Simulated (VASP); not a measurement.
OSZICAR of a VASP run on Ga₈As₃Sb₅ (ordered alloy cell):

### OSZICAR
```
       N       E                     dE             d eps       ncg     rms          rms(c)
DAV:   1     0.127638741489E+04    0.12764E+04   -0.52844E+04  2346   0.186E+03
DAV:   2     0.169242153973E+03   -0.11071E+04   -0.10772E+04  2452   0.520E+02
DAV:   3    -0.423408003116E+02   -0.21158E+03   -0.19734E+03  2656   0.171E+02
DAV:   4    -0.609054496082E+02   -0.18565E+02   -0.18152E+02  2664   0.501E+01
DAV:   5    -0.618320727372E+02   -0.92662E+00   -0.91943E+00  3104   0.116E+01    0.858E+00
DAV:   6    -0.612361003058E+02    0.59597E+00   -0.13354E+00  2900   0.863E+00    0.509E+00
DAV:   7    -0.611543995728E+02    0.81701E-01   -0.86264E-01  2616   0.379E+00    0.112E+00
DAV:   8    -0.611564195214E+02   -0.20199E-02   -0.17563E-01  2748   0.299E+00    0.254E-01
DAV:   9    -0.611601007456E+02   -0.36812E-02   -0.27752E-02  2634   0.109E+00    0.127E-01
DAV:  10    -0.611610998928E+02   -0.99915E-03   -0.34661E-03  3118   0.282E-01    0.941E-02
DAV:  11    -0.611618342751E+02   -0.73438E-03   -0.12850E-03  2452   0.143E-01    0.188E-02
DAV:  12    -0.611618788128E+02   -0.44538E-04   -0.20237E-04  2672   0.832E-02    0.186E-02
DAV:  13    -0.611618832299E+02   -0.44171E-05   -0.32759E-05  2640   0.267E-02    0.995E-03
DAV:  14    -0.611618887583E+02   -0.55283E-05   -0.13091E-05  2204   0.136E-02    0.319E-03
DAV:  15    -0.611618901831E+02   -0.14248E-05   -0.25327E-06  1808   0.720E-03    0.175E-03
DAV:  16    -0.611618902142E+02   -0.31130E-07   -0.69584E-07  1346   0.556E-03
   1 F= -.61161890E+02 E0= -.61161442E+02  d E =-.896374E-03
```

Task: Which electronic solver shows in the log?

Result: It is blocked Davidson (ALGO = Normal, or the opening steps of other solvers). The INCAR had ALGO = Normal.

Task: Can the final energy be trusted as converged?

Result: The run converged. It stopped with EDIFF = 1E-6, NELM = 100 (PBE GGA, plane waves, VASP's PBE PAW potentials (set 64)).
